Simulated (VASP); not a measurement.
All values below come from optB88-vdW, VASP's PBE PAW potentials (set 64) (plane waves; VASP).

The input files of a VASP run:

INCAR:
```
! general
SYSTEM   = TiSe2 monolayer
PREC     = Normal
ENCUT    = 400   ! plane-wave cut-off (eV)
LREAL    = .False.
LASPH    = .True.   ! aspherical one-centre terms

! electronic loop
EDIFF    = 1E-6   ! SCF stop (eV)
NELM     = 100
NELMIN   = 4
ALGO     = Normal   ! blocked Davidson
LMAXMIX  = 4   ! l cut-off of mixed one-centre charges

! smearing
ISMEAR   = 1
SIGMA    = 0.1   ! width (eV)

! functional
GGA      = BO
LUSE_VDW = .True.
AGGAC    = 0.0
PARAM1   = 0.1833333333
PARAM2   = 0.22

! output
LWAVE    = .False.
LCHARG   = .False.
LORBIT   = 11   ! lm-projected
LVHAR    = .True.
```

File POSCAR:
```
TiSe2 monolayer
1
    3.5390502759     0.0000000000     0.0000000000
   -1.7695251379     3.0649075152    -0.0000000000
    0.0000000000    -0.0000000000    19.2351287609
Se Ti
2 1
Direct
  0.6666670000   0.3333330000   0.4193762351
  0.3333330000   0.6666670000   0.5806237649
  1.0000000000   0.0000000000   0.5000000000
```

File KPOINTS:
```
Automatic mesh
0
Gamma
18 18 1
0 0 0
```

POTCAR, in this order: Se Ti_sv (PBE.64 set). Program: vasp_std. Read from the step before: WAVECAR.

The resulting files:

### OSZICAR
```
       N       E                     dE             d eps       ncg     rms          rms(c)
DAV:   1    -0.191334230366E+02   -0.19133E+02   -0.68305E+01  1480   0.914E-01    0.646E+00
DAV:   2    -0.135487444882E+02    0.55847E+01   -0.28003E+02  1272   0.243E+01    0.433E+00
DAV:   3    -0.130252801147E+02    0.52346E+00   -0.91550E+00  1792   0.195E+01    0.408E+00
DAV:   4    -0.126186955948E+02    0.40658E+00   -0.19164E+00  1368   0.953E+00    0.128E+00
DAV:   5    -0.123003114325E+02    0.31838E+00   -0.27408E-01  1440   0.250E+00    0.817E-01
DAV:   6    -0.122249302760E+02    0.75381E-01   -0.28575E-02  1728   0.107E+00    0.632E-01
DAV:   7    -0.121107968999E+02    0.11413E+00   -0.11656E-02  1304   0.508E-01    0.484E-01
DAV:   8    -0.120128452835E+02    0.97952E-01   -0.10067E-02  1384   0.351E-01    0.371E-01
DAV:   9    -0.119460426705E+02    0.66803E-01   -0.37349E-03  1304   0.240E-01    0.325E-01
DAV:  10    -0.119039735184E+02    0.42069E-01   -0.20614E-03  1496   0.157E-01    0.288E-01
DAV:  11    -0.118712023539E+02    0.32771E-01   -0.13733E-03  1288   0.113E-01    0.258E-01
DAV:  12    -0.118384351099E+02    0.32767E-01   -0.17237E-03  1416   0.134E-01    0.223E-01
DAV:  13    -0.118194130119E+02    0.19022E-01   -0.85396E-04  1448   0.892E-02    0.198E-01
DAV:  14    -0.117906521252E+02    0.28761E-01   -0.28667E-03  1296   0.157E-01    0.153E-01
DAV:  15    -0.117821848376E+02    0.84673E-02   -0.66803E-04  1480   0.108E-01    0.134E-01
DAV:  16    -0.117717505251E+02    0.10434E-01   -0.10441E-03  1312   0.121E-01    0.107E-01
DAV:  17    -0.117621483879E+02    0.96021E-02   -0.25323E-03  1368   0.150E-01    0.647E-02
DAV:  18    -0.117599143143E+02    0.22341E-02   -0.10181E-03  1480   0.968E-02    0.387E-02
DAV:  19    -0.117602618238E+02   -0.34751E-03   -0.88546E-04  1408   0.907E-02    0.140E-02
DAV:  20    -0.117610693595E+02   -0.80754E-03   -0.21524E-04  1576   0.632E-02    0.680E-03
DAV:  21    -0.117612542044E+02   -0.18484E-03   -0.32724E-05  1304   0.396E-02    0.677E-03
DAV:  22    -0.117612351063E+02    0.19098E-04   -0.19527E-05  1264   0.407E-02    0.709E-03
DAV:  23    -0.117612826757E+02   -0.47569E-04   -0.18792E-05  1208   0.361E-02    0.638E-03
DAV:  24    -0.117613386700E+02   -0.55994E-04   -0.96125E-05  1296   0.716E-02    0.512E-03
DAV:  25    -0.117614403487E+02   -0.10168E-03   -0.15358E-04  1192   0.972E-02    0.118E-03
DAV:  26    -0.117614210185E+02    0.19330E-04   -0.57526E-06  1248   0.243E-02    0.101E-03
DAV:  27    -0.117613924001E+02    0.28618E-04   -0.48640E-05  1528   0.474E-02    0.865E-04
DAV:  28    -0.117613917622E+02    0.63785E-06   -0.53585E-05  1184   0.613E-02    0.583E-04
DAV:  29    -0.117613606323E+02    0.31130E-04   -0.47003E-05  1184   0.486E-02    0.658E-04
DAV:  30    -0.117612354039E+02    0.12523E-03   -0.31432E-05  1200   0.473E-02    0.550E-04
DAV:  31    -0.117613412181E+02   -0.10581E-03   -0.13237E-05  1184   0.392E-02    0.393E-04
DAV:  32    -0.117613484164E+02   -0.71983E-05   -0.95617E-06  1016   0.235E-02    0.373E-04
DAV:  33    -0.117613458262E+02    0.25903E-05   -0.72444E-06  1432   0.258E-02    0.344E-04
DAV:  34    -0.117613298457E+02    0.15980E-04   -0.25954E-05  1184   0.432E-02    0.269E-04
DAV:  35    -0.117613318918E+02   -0.20461E-05   -0.26623E-05  1184   0.425E-02    0.256E-04
DAV:  36    -0.117613252600E+02    0.66318E-05   -0.67618E-06  1440   0.291E-02    0.332E-04
DAV:  37    -0.117613110867E+02    0.14173E-04   -0.55497E-06  1544   0.252E-02    0.273E-04
DAV:  38    -0.117613152783E+02   -0.41916E-05   -0.11237E-05  1288   0.364E-02    0.430E-04
DAV:  39    -0.117613021752E+02    0.13103E-04   -0.28108E-05  1344   0.632E-02    0.398E-04
DAV:  40    -0.117613154266E+02   -0.13251E-04   -0.11304E-05  1272   0.322E-02    0.170E-04
DAV:  41    -0.117613118141E+02    0.36125E-05   -0.63695E-06  1000   0.209E-02    0.152E-04
DAV:  42    -0.117613127866E+02   -0.97252E-06   -0.62313E-06  1184   0.253E-02
   1 F= -.11761313E+02 E0= -.11761432E+02  d E =0.357083E-03
```

File OUTCAR:
```
------------------------ aborting loop because EDIFF is reached ----------------------------------------
  FORCE on cell =-STRESS in cart. coord.  units (eV):
  Direction    XX          YY          ZZ          XY          YZ          ZX
  --------------------------------------------------------------------------------------
  Total       -0.0439824     -0.0439824     -0.0775957     -0.0000000      0.0000000      0.0000000
  in kB       -0.3377459     -0.3377459     -0.5958666     -0.0000000      0.0000000      0.0000000
  external PRESSURE =      -0.4237861 kB  Pullay stress =       0.0000000 kB
  volume of cell :      208.64
      direct lattice vectors                 reciprocal lattice vectors
     3.539050276  0.000000000  0.000000000     0.282561682  0.163137060  0.000000000
    -1.769525138  3.064907515  0.000000000     0.000000000  0.326274119  0.000000000
     0.000000000  0.000000000 19.235128761     0.000000000  0.000000000  0.051988215
  FREE ENERGIE OF THE ION-ELECTRON SYSTEM (eV)
  ---------------------------------------------------
  free  energy   TOTEN  =       -11.7613127866 eV

  energy  without entropy=      -11.7616698694  energy(sigma->0) =      -11.76143181

 total charge

# of ion       s       p       d       tot
------------------------------------------
    1        1.479   2.365   0.031   3.875
    2        1.479   2.365   0.031   3.875
    3        2.177   6.157   1.836  10.170
--------------------------------------------------
tot          5.134  10.886   1.899  17.920
```
(Selected blocks of OUTCAR.)

The cell is a sheet with vacuum, built from TiSe2 (1T layered).
